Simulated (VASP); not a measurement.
Level of theory: PBE GGA, VASP's PBE PAW potentials (set 64) (plane waves; VASP 6.6.1).

VASP input:

KPOINTS:
```
Automatic mesh
0
G
1 1 1
```

File POSCAR:
```
Pt32S64
1.0
 14.3010079684   0.0000000000   0.0000000000
 -7.1505039840  12.3850362352   0.0000000000
  0.0000000000   0.0000000000  12.7635562074
Pt S
32 64
Cartesian
  0.0000000000   0.0000000000   0.0000000000
  0.0000000000   0.0000000000   6.3817781037
 -1.7876259960   3.0962590588   0.0000000000
 -1.7876259960   3.0962590588   6.3817781037
 -3.5752519920   6.1925181176   0.0000000000
 -3.5752519920   6.1925181176   6.3817781037
 -5.3628779880   9.2887771764   0.0000000000
 -5.3628779880   9.2887771764   6.3817781037
  3.5752519921   0.0000000000   0.0000000000
  3.5752519921   0.0000000000   6.3817781037
  1.7876259961   3.0962590588   0.0000000000
  1.7876259961   3.0962590588   6.3817781037
  0.0000000001   6.1925181176   0.0000000000
  0.0000000001   6.1925181176   6.3817781037
 -1.7876259959   9.2887771764   0.0000000000
 -1.7876259959   9.2887771764   6.3817781037
  7.1505039842   0.0000000000   0.0000000000
  7.1505039842   0.0000000000   6.3817781037
  5.3628779882   3.0962590588   0.0000000000
  5.3628779882   3.0962590588   6.3817781037
  3.5752519922   6.1925181176   0.0000000000
  3.5752519922   6.1925181176   6.3817781037
  1.7876259962   9.2887771764   0.0000000000
  1.7876259962   9.2887771764   6.3817781037
 10.7257559763   0.0000000000   0.0000000000
 10.7257559763   0.0000000000   6.3817781037
  8.9381299803   3.0962590588   0.0000000000
  8.9381299803   3.0962590588   6.3817781037
  7.1505039843   6.1925181176   0.0000000000
  7.1505039843   6.1925181176   6.3817781037
  5.3628779883   9.2887771764   0.0000000000
  5.3628779883   9.2887771764   6.3817781037
  1.7876331466   1.0320822246   5.1536345523
 -0.0000071505   2.0641768342   1.2281435514
  1.7876331466   1.0320822246  11.5354126560
 -0.0000071505   2.0641768342   7.6099216551
  0.0000071506   4.1283412834   5.1536345523
 -1.7876331465   5.1604358930   1.2281435514
  0.0000071506   4.1283412834  11.5354126560
 -1.7876331465   5.1604358930   7.6099216551
 -1.7876188454   7.2246003422   5.1536345523
 -3.5752591425   8.2566949518   1.2281435514
 -1.7876188454   7.2246003422  11.5354126560
 -3.5752591425   8.2566949518   7.6099216551
 -3.5752448414  10.3208594010   5.1536345523
 -5.3628851385  11.3529540106   1.2281435514
 -3.5752448414  10.3208594010  11.5354126560
 -5.3628851385  11.3529540106   7.6099216551
  5.3628851387   1.0320822246   5.1536345523
  3.5752448416   2.0641768342   1.2281435514
  5.3628851387   1.0320822246  11.5354126560
  3.5752448416   2.0641768342   7.6099216551
  3.5752591427   4.1283412834   5.1536345523
  1.7876188456   5.1604358930   1.2281435514
  3.5752591427   4.1283412834  11.5354126560
  1.7876188456   5.1604358930   7.6099216551
  1.7876331467   7.2246003422   5.1536345523
 -0.0000071504   8.2566949518   1.2281435514
  1.7876331467   7.2246003422  11.5354126560
 -0.0000071504   8.2566949518   7.6099216551
  0.0000071507  10.3208594010   5.1536345523
 -1.7876331464  11.3529540106   1.2281435514
  0.0000071507  10.3208594010  11.5354126560
 -1.7876331464  11.3529540106   7.6099216551
  8.9381371308   1.0320822246   5.1536345523
  7.1504968337   2.0641768342   1.2281435514
  8.9381371308   1.0320822246  11.5354126560
  7.1504968337   2.0641768342   7.6099216551
  7.1505111348   4.1283412834   5.1536345523
  5.3628708377   5.1604358930   1.2281435514
  7.1505111348   4.1283412834  11.5354126560
  5.3628708377   5.1604358930   7.6099216551
  5.3628851388   7.2246003422   5.1536345523
  3.5752448417   8.2566949518   1.2281435514
  5.3628851388   7.2246003422  11.5354126560
  3.5752448417   8.2566949518   7.6099216551
  3.5752591428  10.3208594010   5.1536345523
  1.7876188457  11.3529540106   1.2281435514
  3.5752591428  10.3208594010  11.5354126560
  1.7876188457  11.3529540106   7.6099216551
 12.5133891229   1.0320822246   5.1536345523
 10.7257488258   2.0641768342   1.2281435514
 12.5133891229   1.0320822246  11.5354126560
 10.7257488258   2.0641768342   7.6099216551
 10.7257631269   4.1283412834   5.1536345523
  8.9381228298   5.1604358930   1.2281435514
 10.7257631269   4.1283412834  11.5354126560
  8.9381228298   5.1604358930   7.6099216551
  8.9381371309   7.2246003422   5.1536345523
  7.1504968338   8.2566949518   1.2281435514
  8.9381371309   7.2246003422  11.5354126560
  7.1504968338   8.2566949518   7.6099216551
  7.1505111349  10.3208594010   5.1536345523
  5.3628708378  11.3529540106   1.2281435514
  7.1505111349  10.3208594010  11.5354126560
  5.3628708378  11.3529540106   7.6099216551
```

### INCAR
```
ALGO=Fast
EDIFF=1E-6
ENCUT=400
GGA=PE
ISMEAR=0
LASPH=T
LCHARG=F
LMAXMIX=6
LORBIT=11
LREAL=Auto
LVHAR=T
LWAVE=F
NELM=100
NELMIN=4
PREC=Normal
SIGMA=0.05
SYMPREC=1E-4
SYSTEM=Pt32S64
```

POTCAR, in this order: Pt S (PBE.64 set). Program: vasp_gam. Read from the step before: WAVECAR.

The run wrote:

**OSZICAR**
```
       N       E                     dE             d eps       ncg     rms          rms(c)
DAV:   1    -0.493896663145E+03   -0.49390E+03   -0.97161E-06   866   0.387E-03    0.346E-03
RMM:   2    -0.493896662856E+03    0.28900E-06   -0.15421E-06   488   0.157E-03    0.191E-03
RMM:   3    -0.493896662869E+03   -0.12304E-07   -0.29172E-07   500   0.783E-04    0.121E-03
RMM:   4    -0.493896662870E+03   -0.17099E-08   -0.69820E-08   264   0.395E-04
   1 F= -.49389666E+03 E0= -.49389666E+03  d E =-.664539E-14
```

File OUTCAR:
```
------------------------ aborting loop because EDIFF is reached ----------------------------------------
  FORCE on cell =-STRESS in cart. coord.  units (eV):
  Direction    XX          YY          ZZ          XY          YZ          ZX
  --------------------------------------------------------------------------------------
  Total       -1.5055196     -1.5055197     -2.6148354     -0.0000000      0.0000000      0.0000000
  in kB       -1.0669925     -1.0669925     -1.8531873     -0.0000000      0.0000000      0.0000000
  external PRESSURE =      -1.3290575 kB  Pullay stress =       0.0000000 kB
  volume of cell :     2260.66
      direct lattice vectors                 reciprocal lattice vectors
    14.301007968  0.000000000  0.000000000     0.069925141  0.040371299  0.000000000
    -7.150503984 12.385036235  0.000000000     0.000000000  0.080742598  0.000000000
     0.000000000  0.000000000 12.763556207     0.000000000  0.000000000  0.078348070
 POSITION                                       TOTAL-FORCE (eV/Angst)
 -----------------------------------------------------------------------------------
      0.00000      0.00000      0.00000         0.000000     -0.000000     -0.000000
      0.00000      0.00000      6.38178         0.000000     -0.000000     -0.000000
     -1.78763      3.09626      0.00000         0.000000     -0.000000     -0.000000
     -1.78763      3.09626      6.38178         0.000000     -0.000000     -0.000000
     -3.57525      6.19252      0.00000         0.000000     -0.000000     -0.000000
     -3.57525      6.19252      6.38178         0.000000     -0.000000     -0.000000
     -5.36288      9.28878      0.00000         0.000000     -0.000000     -0.000000
     -5.36288      9.28878      6.38178         0.000000     -0.000000     -0.000000
      3.57525      0.00000      0.00000         0.000000     -0.000000     -0.000000
      3.57525      0.00000      6.38178         0.000000     -0.000000     -0.000000
      1.78763      3.09626      0.00000         0.000000     -0.000000     -0.000000
      1.78763      3.09626      6.38178         0.000000     -0.000000     -0.000000
      0.00000      6.19252      0.00000         0.000000     -0.000000     -0.000000
      0.00000      6.19252      6.38178         0.000000     -0.000000     -0.000000
     -1.78763      9.28878      0.00000         0.000000     -0.000000     -0.000000
     -1.78763      9.28878      6.38178         0.000000     -0.000000     -0.000000
      7.15050      0.00000      0.00000         0.000000     -0.000000     -0.000000
      7.15050      0.00000      6.38178         0.000000     -0.000000     -0.000000
      5.36288      3.09626      0.00000         0.000000     -0.000000     -0.000000
      5.36288      3.09626      6.38178         0.000000     -0.000000     -0.000000
      3.57525      6.19252      0.00000         0.000000     -0.000000     -0.000000
      3.57525      6.19252      6.38178         0.000000     -0.000000     -0.000000
      1.78763      9.28878      0.00000         0.000000     -0.000000     -0.000000
      1.78763      9.28878      6.38178         0.000000     -0.000000     -0.000000
     10.72576      0.00000      0.00000         0.000000     -0.000000     -0.000000
     10.72576      0.00000      6.38178         0.000000     -0.000000     -0.000000
      8.93813      3.09626      0.00000         0.000000     -0.000000     -0.000000
      8.93813      3.09626      6.38178         0.000000     -0.000000     -0.000000
      7.15050      6.19252      0.00000         0.000000     -0.000000     -0.000000
      7.15050      6.19252      6.38178         0.000000     -0.000000     -0.000000
      5.36288      9.28878      0.00000         0.000000     -0.000000     -0.000000
      5.36288      9.28878      6.38178         0.000000     -0.000000     -0.000000
      1.78763      1.03208      5.15363        -0.000000     -0.000000     -0.008656
     -0.00001      2.06418      1.22814         0.000000      0.000000      0.008656
      1.78763      1.03208     11.53541        -0.000000     -0.000000     -0.008656
     -0.00001      2.06418      7.60992         0.000000     -0.000000      0.008656
      0.00001      4.12834      5.15363        -0.000000      0.000000     -0.008656
     -1.78763      5.16044      1.22814         0.000000     -0.000000      0.008656
      0.00001      4.12834     11.53541        -0.000000     -0.000000     -0.008656
     -1.78763      5.16044      7.60992         0.000000      0.000000      0.008656
     -1.78762      7.22460      5.15363        -0.000000      0.000000     -0.008656
     -3.57526      8.25669      1.22814         0.000000      0.000000      0.008656
     -1.78762      7.22460     11.53541        -0.000000     -0.000000     -0.008656
     -3.57526      8.25669      7.60992         0.000000      0.000000      0.008656
     -3.57524     10.32086      5.15363        -0.000000     -0.000000     -0.008656
     -5.36289     11.35295      1.22814         0.000000      0.000000      0.008656
     -3.57524     10.32086     11.53541        -0.000000      0.000000     -0.008656
     -5.36289     11.35295      7.60992         0.000000     -0.000000      0.008656
      5.36289      1.03208      5.15363        -0.000000     -0.000000     -0.008656
      3.57524      2.06418      1.22814         0.000000      0.000000      0.008656
      5.36289      1.03208     11.53541        -0.000000     -0.000000     -0.008656
      3.57524      2.06418      7.60992         0.000000      0.000000      0.008656
      3.57526      4.12834      5.15363        -0.000000     -0.000000     -0.008656
      1.78762      5.16044      1.22814         0.000000      0.000000      0.008656
      3.57526      4.12834     11.53541        -0.000000     -0.000000     -0.008656
      1.78762      5.16044      7.60992         0.000000      0.000000      0.008656
      1.78763      7.22460      5.15363        -0.000000      0.000000     -0.008656
     -0.00001      8.25669      1.22814         0.000000      0.000000      0.008656
      1.78763      7.22460     11.53541        -0.000000      0.000000     -0.008656
     -0.00001      8.25669      7.60992         0.000000     -0.000000      0.008656
      0.00001     10.32086      5.15363        -0.000000      0.000000     -0.008656
     -1.78763     11.35295      1.22814         0.000000      0.000000      0.008656
      0.00001     10.32086     11.53541        -0.000000      0.000000     -0.008656
     -1.78763     11.35295      7.60992         0.000000      0.000000      0.008656
      8.93814      1.03208      5.15363        -0.000000     -0.000000     -0.008656
      7.15050      2.06418      1.22814         0.000000      0.000000      0.008656
      8.93814      1.03208     11.53541        -0.000000     -0.000000     -0.008656
      7.15050      2.06418      7.60992         0.000000     -0.000000      0.008656
      7.15051      4.12834      5.15363        -0.000000      0.000000     -0.008656
      5.36287      5.16044      1.22814         0.000000     -0.000000      0.008656
      7.15051      4.12834     11.53541        -0.000000     -0.000000     -0.008656
      5.36287      5.16044      7.60992         0.000000     -0.000000      0.008656
      5.36289      7.22460      5.15363        -0.000000      0.000000     -0.008656
      3.57524      8.25669      1.22814         0.000000     -0.000000      0.008656
      5.36289      7.22460     11.53541        -0.000000      0.000000     -0.008656
      3.57524      8.25669      7.60992         0.000000     -0.000000      0.008656
      3.57526     10.32086      5.15363        -0.000000     -0.000000     -0.008656
      1.78762     11.35295      1.22814         0.000000      0.000000      0.008656
      3.57526     10.32086     11.53541        -0.000000     -0.000000     -0.008656
      1.78762     11.35295      7.60992         0.000000     -0.000000      0.008656
     12.51339      1.03208      5.15363        -0.000000     -0.000000     -0.008656
     10.72575      2.06418      1.22814         0.000000      0.000000      0.008656
     12.51339      1.03208     11.53541        -0.000000     -0.000000     -0.008656
     10.72575      2.06418      7.60992         0.000000     -0.000000      0.008656
     10.72576      4.12834      5.15363        -0.000000      0.000000     -0.008656
      8.93812      5.16044      1.22814         0.000000     -0.000000      0.008656
     10.72576      4.12834     11.53541        -0.000000     -0.000000     -0.008656
      8.93812      5.16044      7.60992         0.000000      0.000000      0.008656
      8.93814      7.22460      5.15363        -0.000000     -0.000000     -0.008656
      7.15050      8.25669      1.22814         0.000000      0.000000      0.008656
      8.93814      7.22460     11.53541        -0.000000      0.000000     -0.008656
      7.15050      8.25669      7.60992         0.000000      0.000000      0.008656
      7.15051     10.32086      5.15363        -0.000000     -0.000000     -0.008656
      5.36287     11.35295      1.22814         0.000000      0.000000      0.008656
      7.15051     10.32086     11.53541        -0.000000      0.000000     -0.008656
      5.36287     11.35295      7.60992         0.000000     -0.000000      0.008656
...
```
(Selected blocks of OUTCAR.)

File OUTCAR:
```
 val. band max:        3.0349404332   @ k =   0.0000   0.0000   0.0000

 cond. band min:       4.8405301760   @ k =   0.0000   0.0000   0.0000


 Fermi energy:         3.3127249061

 k-point     1 :       0.0000    0.0000    0.0000
  band No.  band energies     occupation
      1     -10.8395      2.00000
      2     -10.8113      2.00000
      3     -10.1407      2.00000
      4     -10.1407      2.00000
      5     -10.1407      2.00000
      6     -10.1407      2.00000
      7     -10.1407      2.00000
      8     -10.1406      2.00000
      9     -10.1146      2.00000
     10     -10.1146      2.00000
     11     -10.1145      2.00000
     12     -10.1145      2.00000
     13     -10.1145      2.00000
     14     -10.1145      2.00000
     15      -9.2345      2.00000
     16      -9.2345      2.00000
     17      -9.2344      2.00000
     18      -9.2246      2.00000
     19      -9.2246      2.00000
     20      -9.2245      2.00000
     21      -9.2239      2.00000
     22      -9.2238      2.00000
     23      -9.2238      2.00000
     24      -9.2238      2.00000
     25      -9.2238      2.00000
     26      -9.2238      2.00000
     27      -9.2079      2.00000
     28      -9.2079      2.00000
     29      -9.2079      2.00000
     30      -9.2079      2.00000
     31      -9.2079      2.00000
     32      -9.2079      2.00000
     33      -8.9298      2.00000
     34      -8.9298      2.00000
     35      -8.9298      2.00000
     36      -8.9298      2.00000
     37      -8.9298      2.00000
     38      -8.9298      2.00000
     39      -8.9147      2.00000
     40      -8.9147      2.00000
     41      -8.9147      2.00000
     42      -8.9146      2.00000
     43      -8.9146      2.00000
     44      -8.9146      2.00000
     45      -8.8932      2.00000
     46      -8.8932      2.00000
     47      -8.8932      2.00000
     48      -8.8774      2.00000
     49      -8.8773      2.00000
     50      -8.8773      2.00000
     51      -8.7930      2.00000
...
```

The supercell is sampled at Γ alone, which is coarse: total energies, pressure and levels can be off, energies of defects by several tenths of an eV. Unless said otherwise, spin-orbit coupling is left out, though it shifts the bands of the heavy elements here.

The cell is a supercell, built from a database entry that may be metastable or hypothetical.
